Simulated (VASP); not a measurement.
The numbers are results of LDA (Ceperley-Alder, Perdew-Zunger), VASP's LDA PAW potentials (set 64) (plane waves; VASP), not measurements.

VASP input:

**POSCAR**
```
Mg2Si
1
    0.0000000000     3.1864606892     3.1864606892
    3.1864606892     0.0000000000     3.1864606892
    3.1864606892     3.1864606892     0.0000000000
Mg Si
2 1
Direct
  0.2500000000   0.2500000000   0.2500000000
  0.7500000000   0.7500000000   0.7500000000
  0.0000000000   0.0000000000   1.0000000000
```

### KPOINTS
```
Automatic
0
Gamma
7 7 7
0 0 0
```

### INCAR
```
! general
SYSTEM=Mg2Si
PREC  =Accurate
ENCUT =400
LREAL =.FALSE.
LASPH =.TRUE.

! electronic loop
EDIFF =1E-7   ! SCF stop (eV)
NELM  =100   ! most electronic steps
ALGO  =Normal   ! blocked Davidson

! smearing
ISMEAR=0   ! Gaussian
SIGMA =0.05

! ions
ISIF  =2   ! forces and stress, cell fixed

! output
LWAVE =.TRUE.
LCHARG=.FALSE.
LORBIT=11   ! lm-projected
```

KPOINTS_OPT:
```
k-points along high-symmetry lines
16
Line-mode
Reciprocal
  0.000000   0.000000   0.000000 ! GAMMA
  0.500000   0.000000   0.500000 ! X

  0.500000   0.000000   0.500000 ! X
  0.625000   0.250000   0.625000 ! U

  0.375000   0.375000   0.750000 ! K
  0.000000   0.000000   0.000000 ! GAMMA

  0.000000   0.000000   0.000000 ! GAMMA
  0.500000   0.500000   0.500000 ! L

  0.500000   0.500000   0.500000 ! L
  0.500000   0.250000   0.750000 ! W

  0.500000   0.250000   0.750000 ! W
  0.500000   0.000000   0.500000 ! X
```

POTCAR, in this order: Mg Si (LDA.64 set). Program: vasp_std.

The run wrote:

File OUTCAR:
```
 ion  position               nearest neighbor table
   1  0.250  0.250  0.250-   3 2.76   3 2.76   3 2.76   3 2.76   2 3.19   2 3.19   2 3.19   2 3.19
                             2 3.19   2 3.19
   2  0.750  0.750  0.750-   3 2.76   3 2.76   3 2.76   3 2.76   1 3.19   1 3.19   1 3.19   1 3.19
                             1 3.19   1 3.19
   3  0.000  0.000  0.000-   2 2.76   2 2.76   2 2.76   1 2.76   1 2.76   1 2.76   2 2.76   1 2.76
  LATTYP: Found a face centered cubic cell.
 ALAT       =     6.3729213784
 Subroutine PRICEL returns:
 Original cell was already a primitive cell.
 Subroutine GETGRP returns: Found 48 space group operations
The static configuration has the point symmetry O_h .
The dynamic configuration has the point symmetry O_h .
 Subroutine INISYM returns: Found 48 space group operations
 Subroutine IBZKPT returns following result:
 Found     20 irreducible k-points:

 Following reciprocal coordinates:
            Coordinates               Weight
  0.000000  0.000000  0.000000      1.000000
  0.142857  0.000000  0.000000      8.000000
  0.285714  0.000000  0.000000      8.000000
  0.428571  0.000000  0.000000      8.000000
  0.142857  0.142857  0.000000      6.000000
  0.285714  0.142857  0.000000     24.000000
  0.428571  0.142857  0.000000     24.000000
 -0.428571  0.142857  0.000000     24.000000
 -0.285714  0.142857  0.000000     24.000000
 -0.142857  0.142857  0.000000     12.000000
  0.285714  0.285714  0.000000      6.000000
  0.428571  0.285714  0.000000     24.000000
 -0.428571  0.285714  0.000000     24.000000
 -0.285714  0.285714  0.000000     12.000000
  0.428571  0.428571  0.000000      6.000000
 -0.428571  0.428571  0.000000     12.000000
  0.428571  0.285714  0.142857     24.000000
 -0.428571  0.285714  0.142857     48.000000
 -0.428571  0.428571  0.142857     24.000000
 -0.285714  0.428571  0.142857     24.000000
   k-points           NKPTS =     20   k-points in BZ     NKDIM =     20   number of bands    NBANDS=      8
...
```

**OSZICAR**
```
       N       E                     dE             d eps       ncg     rms          rms(c)
DAV:   1     0.115451734588E+01    0.11545E+01   -0.23441E+03   320   0.580E+02
DAV:   2    -0.104736817151E+02   -0.11628E+02   -0.10789E+02   464   0.585E+01
DAV:   3    -0.106997952223E+02   -0.22611E+00   -0.22611E+00   400   0.951E+00
DAV:   4    -0.107008235129E+02   -0.10283E-02   -0.10283E-02   536   0.733E-01
DAV:   5    -0.107008242979E+02   -0.78500E-06   -0.78503E-06   400   0.170E-02    0.355E+00
DAV:   6    -0.101681685867E+02    0.53266E+00   -0.13847E+00   368   0.480E+00    0.190E+00
DAV:   7    -0.100913982388E+02    0.76770E-01   -0.38036E-01   424   0.269E+00    0.919E-01
DAV:   8    -0.100864371472E+02    0.49611E-02   -0.11073E-02   336   0.750E-01    0.188E-01
DAV:   9    -0.100863623396E+02    0.74808E-04   -0.34141E-04   440   0.108E-01    0.112E-01
DAV:  10    -0.100863709190E+02   -0.85793E-05   -0.64826E-05   432   0.427E-02    0.550E-02
DAV:  11    -0.100863699803E+02    0.93870E-06   -0.44484E-06   416   0.119E-02    0.142E-02
DAV:  12    -0.100863699490E+02    0.31224E-07   -0.66219E-07   384   0.412E-03
   1 F= -.10086370E+02 E0= -.10086370E+02  d E =-.724078E-07
       N       E                     dE             ncg
       N       E                     dE             ncg
       N       E                     dE             ncg
       N       E                     dE             ncg
       N       E                     dE             ncg
```

### OUTCAR
```
------------------------ aborting loop because EDIFF is reached ----------------------------------------
  FORCE on cell =-STRESS in cart. coord.  units (eV):
  Direction    XX          YY          ZZ          XY          YZ          ZX
  --------------------------------------------------------------------------------------
  Total       -1.2640864     -1.2640864     -1.2640864     -0.0000000     -0.0000000      0.0000000
  in kB      -31.2990853    -31.2990853    -31.2990853     -0.0000000     -0.0000000      0.0000000
  external PRESSURE =     -31.2990853 kB  Pullay stress =       0.0000000 kB
  volume of cell :       64.71
      direct lattice vectors                 reciprocal lattice vectors
     0.000000000  3.186460689  3.186460689    -0.156913908  0.156913908  0.156913908
     3.186460689  0.000000000  3.186460689     0.156913908 -0.156913908  0.156913908
     3.186460689  3.186460689  0.000000000     0.156913908  0.156913908 -0.156913908
  FREE ENERGIE OF THE ION-ELECTRON SYSTEM (eV)
  ---------------------------------------------------
  free  energy   TOTEN  =       -10.0863699490 eV

  energy  without entropy=      -10.0863698766  energy(sigma->0) =      -10.08636991

 total charge

# of ion       s       p       d       tot
------------------------------------------
    1        0.188   0.144   0.023   0.356
    2        0.188   0.144   0.023   0.356
    3        0.764   0.949   0.000   1.713
--------------------------------------------------
tot          1.139   1.237   0.047   2.424
```
(Selected blocks of OUTCAR.)

The compound is Mg2Si in the antifluorite structure. This cell is one point of a volume scan, at 1.06 of the reference volume.
